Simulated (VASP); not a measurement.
A convergence study with VASP on ZrN (rock salt): one setting is varied, all else stays as given below, so the limit is that of these other settings. The cell's lengths are 1 % over those of the tabulated start and one atom is moved, so it is off equilibrium.

```
CELL_PARAMETERS angstrom
      0.00000     2.31290     2.31290
      2.31290     0.00000     2.31290
      2.31290     2.31290     0.00000
ATOMIC_POSITIONS crystal
  Zr 0.00000 0.00000 0.00000
  N  0.48690 0.51310 0.51310
```

Level of theory: PBEsol GGA, VASP's PBE PAW potentials (set 64) (plane waves; VASP). The tightest run used: 1000 eV cut-off, 15×15×15 Γ-centred mesh, first-order Methfessel-Paxton smearing of 0.10 eV, potentials Zr_sv N.

Task: The settings run are ENCUT = 250; ENCUT = 300; ENCUT = 350; ENCUT = 400; ENCUT = 450; ENCUT = 500; ENCUT = 550; ENCUT = 600; ENCUT = 650; ENCUT = 700; ENCUT = 750; ENCUT = 800; ENCUT = 850; ENCUT = 1000. From which on does the stress (every component) stay within 0.5 GPa of the tightest run?

Result: From ENCUT = 500 on: it is off by 0.16 there and by no more than 0.5 in any finer run, while ENCUT = 450 is off by 0.74.
```tsv
setting	E (eV/atom)	pressure (GPa)	plane waves	difference judged (GPa)
ENCUT = 250	-10.7796	-45.54	229	34.73
ENCUT = 300	-10.7454	-28.42	303	17.59
ENCUT = 350	-10.7380	-19.40	378	8.58
ENCUT = 400	-10.7491	-13.83	463	3.00
ENCUT = 450	-10.7485	-11.57	548	0.74
ENCUT = 500	-10.7474	-10.99	639	0.16
ENCUT = 550	-10.7474	-11.00	745	0.16
ENCUT = 600	-10.7483	-11.07	869	0.23
ENCUT = 650	-10.7494	-11.07	948	0.23
ENCUT = 700	-10.7503	-11.04	1055	0.20
ENCUT = 750	-10.7508	-10.99	1185	0.15
ENCUT = 800	-10.7512	-10.94	1295	0.10
ENCUT = 850	-10.7513	-10.89	1411	0.05
ENCUT = 1000	-10.7513	-10.84	1808	0.00
```

Left out are rungs that failed or repeat a setting and relaxations that didn't move; long series are thinned to 24 rows.

The compound is ZrN in the rock salt structure. The cell was not relaxed at this level, it is distorted from the ideal structure. The electron count is odd and the run is not spin-polarised, which forces a metal.
